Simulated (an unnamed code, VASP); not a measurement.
# Te3As2 in two plane-wave programs

One calculation is typed for both programs; each brings its own data sets. How far apart do they land? The cell is taken from a series of runs on this material, whose earlier steps may have relaxed, scaled, displaced or heated it; both programs get it as it stands.

Main program and level: unnamed code; plane waves, with VASP 6.6.1 beside it; PBE and PBE, spin-orbit coupling.

**1. Starting point**

The cell holds 5 atoms: 3 Te and 2 As. Cell: a = 4.068 Å, b = 4.068 Å, c = 37.100 Å, α = 90.0°, β = 90.0°, γ = 120.0°. Vacuum lies along c.

**2. The unnamed code: single point, PBE**

The unnamed code runs on its PAW soft_1 files.

With cell and atoms fixed, the geometry can't cause a difference; cores, projectors, grids and the points listed under the comparison can.

The input, input.yaml:

```yaml
crystal:
  lattice:
    - [4.0679918065, 0.0, 0.0]
    - [-2.0339959032, 3.5229842468, 0.0]
    - [0.0, 0.0, 37.1]
  atoms:
    - { symbol: Te, position: [0.0, 0.0, 0.5] }
    - { symbol: As, position: [0.3333333333, 0.6666666667, 0.5501909022] }
    - { symbol: As, position: [0.6666666667, 0.3333333333, 0.4498090978] }
    - { symbol: Te, position: [0.6666666667, 0.3333333333, 0.5934760859] }
    - { symbol: Te, position: [0.3333333333, 0.6666666667, 0.4065239141] }
  periodic: [true, true, false]
kpoints:
  mp_grid: { grid: [6, 6, 1] }
  band_path:
    path:
      - [0, 0, 0]
      - [0.5, 0, 0]
      - [0.3333333333333, 0.3333333333333, 0]
      - [0, 0, 0]
    npoints: 10
hamiltonian:
  xc: pbe
  pseudopotentials: { kind: paw, paw: { folder: soft_1 } }
scf:
  occupations: { method: fermi_dirac, width: 0.02 }
  n_extra_bands: 5
output:
  eigenvalues: true
  write_density: true
  write_potential: true
  elf: true
  volumetric_format: npy
```

Started as:

```bash
$ dft run input.yaml --threads 4 --pin off --max-ram 17510MiB --backend cpu --events-out ev --progress --plain --runs-dir out
```

Numbers of over 12 decimals in the logs are rounded to 6 here.

What it wrote:

```text
scf.n_extra_bands = 5 over 39 filled bands (N_el = 78.0): the run solves 44 bands
Engine: dft, aarch64-unknown-linux-gnu
Pseudopotentials: kind: paw
Pseudopotential: Te, paw, valence charge 16, recommended cutoff 420 eV (normal), soft_1/Te.paw
Pseudopotential: As, paw, valence charge 15, recommended cutoff 420 eV (normal), soft_1/As.paw
Functional definition: PBE
  parameter kappa = 0.804
  parameter beta = 0.066725
  exchange = pbe_x(kappa = kappa, mu = beta*pi^2/3)
  correlation = pbe_c(beta = beta)
Crystal: 5 atoms, lattice volume = 531.698 Å³
Basis set: ecut = 420 eV, 10407 PW (Γ)
Bands: 44, of which v1, the nominal top of the filled ones, is band 39 counted from 1 (38 counted from 0)
Symmetry: 12 space group operations
Space group: P-3m1 (ITA 164), of the structure as read, at distance tolerance 8.1e-5 Å
k-points: 7 of 36
Non-local potential: Te, projectors of the file, l = 0: 2, l = 1: 2, l = 2: 2, l = 3: 1
Non-local potential: As, projectors of the file, l = 0: 2, l = 1: 2, l = 2: 3, l = 3: 1
PAW form: soft (Blöchl's): semilocal exchange-correlation on the pseudo side does not see the compensation charge
PAW one-centre angular grid: Te, 590 points (default); XC on 64 Gauss nodes
PAW one-centre angular grid: As, 590 points (default); XC on 64 Gauss nodes
Initial density: superposition of atomic densities (neutral atoms: chi_scale 0, normalization atom)
Initial wavefunctions: pseudopotential atomic-orbital guess
Functional: x = pbe(κ = 0.804, μ = 0.219515), c = pbe(β = 0.066725)
iter 1 solved again at ethr=5.21e-4 eV; its pass at ethr=3.10e-3 eV (dr2=4.07e-1 eV) is discarded
SCF iter   1: F=—  HF=-30652.456487 eV  |F-HF|=—  |Δ(HF+E_count)|=         —  Δρ=7.77e-3  dr2=4.12e-1  ethr=5.21e-4  ⟨swp⟩=2.0  Hψ=2151  notcnv=0
preconditioner: auto → Resta (q_TF=auto, 1.981 Å⁻¹)  ε∞=2.2  [insulator: Δε(μ)=0.883 eV  Ē_g=7.665 eV  σ=0.020 eV  W_gap=1.00  n_scr=88 (ndim 8)  ℏωp=8.5 eV  f_vac=0.707  D(μ)=0.00/eV (n_scr^D=0)  ε∞_Penn≈2.2  vacuum switching on, ρ_ref=4.3e-3 e/Å³]
SCF iter   2: F=—  HF=-30652.444869 eV  |F-HF|=—  |Δ(HF+E_count)|=   1.16e-2  Δρ=4.33e-3  dr2=2.87e-1  ethr=5.21e-4  ⟨swp⟩=4.0  Hψ=465  notcnv=0
SCF iter   3: F=—  HF=-30652.456258 eV  |F-HF|=—  |Δ(HF+E_count)|=   1.14e-2  Δρ=3.25e-3  dr2=3.62e-1  ethr=3.68e-4  ⟨swp⟩=4.0  Hψ=523  notcnv=0
SCF iter   4: F=—  HF=-30652.426959 eV  |F-HF|=—  |Δ(HF+E_count)|=   2.93e-2  Δρ=9.53e-4  dr2=4.93e-3  ethr=3.68e-4  ⟨swp⟩=3.3  Hψ=461  notcnv=0  defer=6
SCF iter   5: F=—  HF=-30652.427396 eV  |F-HF|=—  |Δ(HF+E_count)|=   4.37e-4  Δρ=2.02e-4  dr2=2.10e-4  ethr=6.32e-6  ⟨swp⟩=2.9  Hψ=465  notcnv=0  defer=6
SCF iter   6: F=—  HF=-30652.427473 eV  |F-HF|=—  |Δ(HF+E_count)|=   7.69e-5  Δρ=5.22e-5  dr2=1.24e-5  ethr=2.69e-7  ⟨swp⟩=3.7  Hψ=605  notcnv=0  defer=6
SCF iter   7: F=—  HF=-30652.427451 eV  |F-HF|=—  |Δ(HF+E_count)|=   2.12e-5  Δρ=1.42e-5  dr2=1.03e-6  ethr=1.58e-8  ⟨swp⟩=3.0  Hψ=666  notcnv=0  defer=6
SCF iter   8: F=-30652.427453 eV  HF=-30652.427453 eV  |F-HF|=4.14e-8  |Δ(HF+E_count)|=   1.32e-6  Δρ=3.39e-6  dr2=6.26e-8  ethr=1.28e-10  ⟨swp⟩=9.7  Hψ=1316  notcnv=0
SCF 1 converged in 8 iterations: F = -30652.427453 eV  dr2 = 6.26e-8
  greatest PAW one-centre occupation: 0.999 electrons in one spin orbital (limit 2), on the As atom at site 2 (counted from 0), in its partial waves of l = 2
NSCF: frozen V_eff on 31 k-points
WARN: The output density's exchange-correlation potential varies sharply where the density is thin. Do not read a vacuum level from v_tot or v_xc, or from such a field of the output density. On a cell that repeats whose density bears no net charge and no dipole along the vacuum's axis use v_es (v_loc + v_h of the components); under efield.dipole_correction with no amplitude use v_es + v_field, which holds any externa [...]
SCF converged after 8 iterations
Free energy (F): -30652.427453 eV
Harris-Foulkes:  -30652.427453 eV  (|F-HF|=4.14e-8)
Internal energy: -30652.427453 eV  (E = F + TS)
E sigma→0 (E₀):  -30652.427453 eV
Fermi energy:    -4.561750 eV
--- Per-component energies (eV) ---
  E_band       = -2350.977931
  E_kinetic    = 704.757602
  E_local      = -252293.746675  (includes V_loc(G=0)·N_el)
  E_nonlocal   = -588.991443
  E_hartree    = 125843.275477
  E_xc         = -505.655695
  E_vxc        = -449.648086  (∫ρ·V_xc dr)
  E_paw        = -18038.788520  (= ΣΔE_a)
  E_vpaw       = -1409.883062  (= ΣTr[D̂ρ^β])
  E_aug_tail   = 0.000256  (compensation charges beyond the density's cutoff)
  E_ewald      = 114226.721545
  E_smearing   = -0.000000  (= −TS)
  E_closure    = 0.000000  (closes the sum)
  Σ components = -30652.427453   (vs F -30652.427453, Δ=0.00e0)
--- Band table (eV; the first three rows and the last of 7) ---
  k-point 0: bands = [... 35 lower, -6.1273, -5.6531, -5.3035, -5.3035, -4.1545, -3.8460, -3.8460, -2.6363, ... 1 higher]
  k-point 1: bands = [... 35 lower, -6.6905, -5.5354, -5.1784, -5.0048, -3.8454, -3.4973, -3.3455, -2.2835, ... 1 higher]
  k-point 2: bands = [... 35 lower, -7.1146, -6.1664, -5.6087, -5.4288, -3.6901, -3.1676, -3.0231, -1.7435, ... 1 higher]
  k-point 6: bands = [... 35 lower, -7.9119, -6.4029, -5.5028, -5.5028, -3.4061, -2.7860, -2.7860, -1.4020, ... 1 higher]
```

Run time: 6.7 s. Hardware: 4 threads of Arm Neoverse V2, shared host; peak memory 0.96 GiB.

Reading the cycles: dr2 is the Hartree energy of the density residual (eV), the measure of convergence; HF is the Harris–Foulkes estimate of the energy, which meets the free energy F at convergence.

**3. VASP: single point, PBE**

The same cell, functional, mesh and smearing now go to VASP, with its own data sets.

Lines of VASP's logs that name or quote its potential files are left out.

The input, INCAR:

```
SYSTEM = Te3As2
PREC = Accurate
ENCUT = 400
EDIFF = 1E-06
NELM = 120
ISMEAR = -1
SIGMA = 0.02
LREAL = .FALSE.
ALGO = Normal
GGA = PE
NBANDS = 20
LORBIT = 11
LWAVE = .FALSE.
LCHARG = .FALSE.
ISIF = 2
LDIPOL = .TRUE.
IDIPOL = 3
DIPOL = 0.5 0.5 0.5
LVHAR = .TRUE.
LASPH = .TRUE.
GGA_COMPAT = .FALSE.
EFERMI = MIDGAP
NELMDL = -8
KPAR = 2
```

The input, POSCAR:

```
Te3As2
1.0
    4.0679918065      0.0000000000      0.0000000000
   -2.0339959032      3.5229842468      0.0000000000
    0.0000000000      0.0000000000     37.1000000000
Te As
3 2
Direct
    1.0000000000      0.0000000000      0.5000000000
    0.6666666666      0.3333333334      0.5934760859
    0.3333333333      0.6666666667      0.4065239141
    0.3333333333      0.6666666667      0.5501909022
    0.6666666666      0.3333333334      0.4498090978
```

The input, KPOINTS:

```
Automatic mesh
0
Gamma
6 6 1
0 0 0
```

Potentials, in the order of the species: Te and As (PBE family, release 64).

Started as:

```bash
$ mpirun -np 2 vasp_std
```

What it wrote:

```text
[banner, memory and clock lines left out]
running    2 mpi-ranks, on    1 nodes
 distrk:  each k-point on    1 cores,    2 groups
 distr:  one band on    1 cores,    1 groups

 POSCAR found type information on POSCAR TeAs
 POSCAR found :  2 types and       5 ions
 LDA part: xc-table for (Slater+PW92), standard interpolation
 POSCAR, INCAR and KPOINTS ok, starting setup
 FFT: planning ... GRIDC
 FFT: planning ... GRID_SOFT
 FFT: planning ... GRID
 WAVECAR not read
 entering main loop
       N       E                     dE             d eps       ncg     rms          rms(c)
DAV:   1     0.187680873523E+03    0.18768E+03   -0.71878E+03   280   0.781E+02
DAV:   2     0.541156192094E+01   -0.18227E+03   -0.17558E+03   432   0.149E+02
DAV:   3    -0.178761461325E+02   -0.23288E+02   -0.23077E+02   336   0.639E+01
DAV:   4    -0.187874142212E+02   -0.91127E+00   -0.90770E+00   416   0.151E+01
DAV:   5    -0.188014814589E+02   -0.14067E-01   -0.14058E-01   416   0.221E+00
DAV:   6    -0.188016648504E+02   -0.18339E-03   -0.18338E-03   416   0.197E-01
DAV:   7    -0.188016688831E+02   -0.40327E-05   -0.40327E-05   416   0.318E-02
DAV:   8    -0.188016689651E+02   -0.81998E-07   -0.82014E-07   344   0.370E-03    0.900E+00
DAV:   9    -0.187587545128E+02    0.42914E-01   -0.72322E-02   312   0.182E+00    0.547E+00
DAV:  10    -0.187640816571E+02   -0.53271E-02   -0.10089E-01   308   0.152E+00    0.642E-01
DAV:  11    -0.187601387868E+02    0.39429E-02   -0.15252E-02   316   0.657E-01    0.331E-01
DAV:  12    -0.187597522316E+02    0.38656E-03   -0.38894E-03   340   0.287E-01    0.200E-01
DAV:  13    -0.187599095638E+02   -0.15733E-03   -0.72539E-04   328   0.151E-01    0.726E-02
DAV:  14    -0.187598220573E+02    0.87506E-04   -0.40647E-04   316   0.994E-02    0.277E-02
[...]
DAV:  19    -0.187599393736E+02   -0.43714E-04   -0.76251E-06   264   0.775E-03    0.110E-02
DAV:  20    -0.187599442343E+02   -0.48606E-05   -0.61409E-07   272   0.304E-03    0.389E-03
DAV:  21    -0.187599521817E+02   -0.79474E-05   -0.33643E-07   224   0.197E-03    0.911E-04
DAV:  22    -0.187599594308E+02   -0.72491E-05   -0.20549E-07   224   0.124E-03    0.118E-03
DAV:  23    -0.187599651356E+02   -0.57048E-05   -0.13791E-07   212   0.872E-04    0.190E-03
DAV:  24    -0.187599674045E+02   -0.22690E-05   -0.41206E-08   184   0.658E-04    0.500E-04
DAV:  25    -0.187599684213E+02   -0.10168E-05   -0.21595E-08   176   0.424E-04    0.696E-04
DAV:  26    -0.187599688228E+02   -0.40147E-06   -0.75223E-09   156   0.262E-04
   1 F= -.18759969E+02 E0= -.18759969E+02  d E =-.948455E-10
```

OUTCAR, selected parts (step 3):

```text
ion  position               nearest neighbor table
   1  0.000  0.000  0.500-   4 3.00   5 3.00   5 3.00   4 3.00   4 3.00   5 3.00
   2  0.667  0.333  0.593-   4 2.85   4 2.85   4 2.85
   3  0.333  0.667  0.407-   5 2.85   5 2.85   5 2.85
   4  0.333  0.667  0.550-   2 2.85   2 2.85   2 2.85   1 3.00   1 3.00   1 3.00
   5  0.667  0.333  0.450-   3 2.85   3 2.85   3 2.85   1 3.00   1 3.00   1 3.00

  LATTYP: Found a hexagonal cell.
 ALAT       =     4.0679918065
 C/A-ratio  =     9.1199790375

 Subroutine GETGRP returns: Found 12 space group operations
 (whereof 12 operations were pure point group operations)

The static configuration has the point symmetry D_3d.

 Found      7 irreducible k-points:

   k-points           NKPTS =      7   k-points in BZ     NKDIM =      7   number of bands    NBANDS=     20

   dimension x,y,z NGX =    28 NGY =   28 NGZ =  250
   dimension x,y,z NGXF=    56 NGYF=   56 NGZF=  500

   ENCUT  =  400.0 eV  29.40 Ry    5.42 a.u.   6.63  6.63 60.50*2*pi/ulx,y,z

   NELECT =      28.0000    total number of electrons

 k-points in reciprocal lattice and weights: Automatic mesh
   0.00000000  0.00000000  0.00000000       0.028
   0.16666667  0.00000000  0.00000000       0.167
   0.33333333  0.00000000  0.00000000       0.167
   0.50000000  0.00000000  0.00000000       0.083
   0.16666667  0.16666667  0.00000000       0.167
   0.33333333  0.16666667  0.00000000       0.333
   0.33333333  0.33333333  0.00000000       0.056

 dipolmoment           0.000000      0.000000     -0.000000 electrons x Angstroem

 average (electrostatic) potential at core
       1 -96.2184       2 -96.4521       3 -96.4521       4 -57.4516       5 -57.4516

 E-fermi :  -1.7851

 k-point     1 :       0.0000    0.0000    0.0000
  band No.  band energies     occupation
    ...
     10      -3.6127      2.00000
     11      -3.3400      2.00000
     12      -2.8785      2.00000
     13      -2.5227      2.00000
     14      -2.5227      2.00000
     15      -1.3814      0.00000
     16      -1.0630      0.00000
     17      -1.0630      0.00000
     18       0.1443      0.00000
     19       0.1525      0.00000
    ...

 k-point     2 :       0.1667    0.0000    0.0000
  band No.  band energies     occupation
    ...
     10      -3.9802      2.00000
     11      -3.9030      2.00000
     12      -2.7535      2.00000
     13      -2.3965      2.00000
     14      -2.2200      2.00000
     15      -1.0708      0.00000
     16      -0.7130      0.00000
     17      -0.5638      0.00000
     18       0.4994      0.00000
     19       0.5376      0.00000
    ...

 k-point     3 :       0.3333    0.0000    0.0000
  band No.  band energies     occupation
    ...
     10      -4.5843      2.00000
     11      -4.3271      2.00000
     12      -3.3825      2.00000
     13      -2.8248      2.00000
     14      -2.6466      2.00000
     15      -0.9146      0.00000
     16      -0.3815      0.00000
     17      -0.2378      0.00000
     18       1.0346      0.00000
     19       1.1850      0.00000
    ...

  Total       -0.0462335     -0.0462335      0.0010395     -0.0000000      0.0000000      0.0000000
  in kB       -0.1393167     -0.1393167      0.0031324     -0.0000000      0.0000000      0.0000000
  external PRESSURE =      -0.0918336 kB  Pullay stress =       0.0000000 kB

  energy-cutoff  :      400.00
  volume of cell :      531.70
      direct lattice vectors                 reciprocal lattice vectors
     4.067991807  0.000000000  0.000000000     0.245821537  0.141925131  0.000000000
    -2.033995903  3.522984247  0.000000000     0.000000000  0.283850262  0.000000000
     0.000000000  0.000000000 37.100000000     0.000000000  0.000000000  0.026954178

 POSITION                                       TOTAL-FORCE (eV/Angst)
 -----------------------------------------------------------------------------------
      0.00000      0.00000     18.55000        -0.000000      0.000000     -0.000000
      2.03400      1.17433     22.01796        -0.000000      0.000000      0.006100
     -0.00000      2.34866     15.08204         0.000000     -0.000000     -0.006100
     -0.00000      2.34866     20.41208         0.000000      0.000000     -0.007116
      2.03400      1.17433     16.68792         0.000000     -0.000000      0.007116
 -----------------------------------------------------------------------------------
    total drift:                                0.000000     -0.000000     -0.000000

  FREE ENERGIE OF THE ION-ELECTRON SYSTEM (eV)
  ---------------------------------------------------
  free  energy   TOTEN  =       -18.7599688228 eV

  energy  without entropy=      -18.7599688227  energy(sigma->0) =      -18.75996882

 vacuum level on the upper side and lower side of the slab         2.790         2.790

 total charge
# of ion       s       p       d       tot
------------------------------------------
    1        1.395   1.915   0.036   3.346
    2        1.404   1.884   0.027   3.315
    3        1.404   1.884   0.027   3.315
    4        1.367   1.164   0.055   2.586
    5        1.367   1.164   0.055   2.586
--------------------------------------------------
tot          6.937   8.012   0.199  15.149

[... 3 further parts left out ...]
```

**4. Comparison**

Known differences besides the potentials themselves: the unnamed code cuts the interaction across the vacuum, VASP repeats the sheet with a dipole correction (LDIPOL); the data sets hold 78 valence electrons in the unnamed code (on its PAW soft_1 files) and 28 in VASP; the cutoff is 420 eV in the unnamed code and 400 eV in VASP. Total energies have different zeros and are not compared.

The two programs side by side:

```tsv
quantity	unnamed code	VASP	difference
gap on the k mesh (eV)	0.850	0.839	+0.012
```

A gap on the mesh is an upper bound, since the band edges may lie between its points. Where the cell holds vacuum, a pressure given here is an average over it and none of the material.

(Part 1 of 2 ends here.)

[Lines on the potential files, build, host, timing and source positions are cut from VASP's logs without a mark.]

[Logs are printed without paths, hosts, clocks, repeated set-up lines and the standing remarks that a program may print on its own settings, such as how far it seeks lower states.]

[Hosts, paths, dates, database ids (printed as entryN), source tags and the programs' standing remarks are cut or masked in the printed files.]

[VASP runs that did not converge can be left out without a line of their own.]
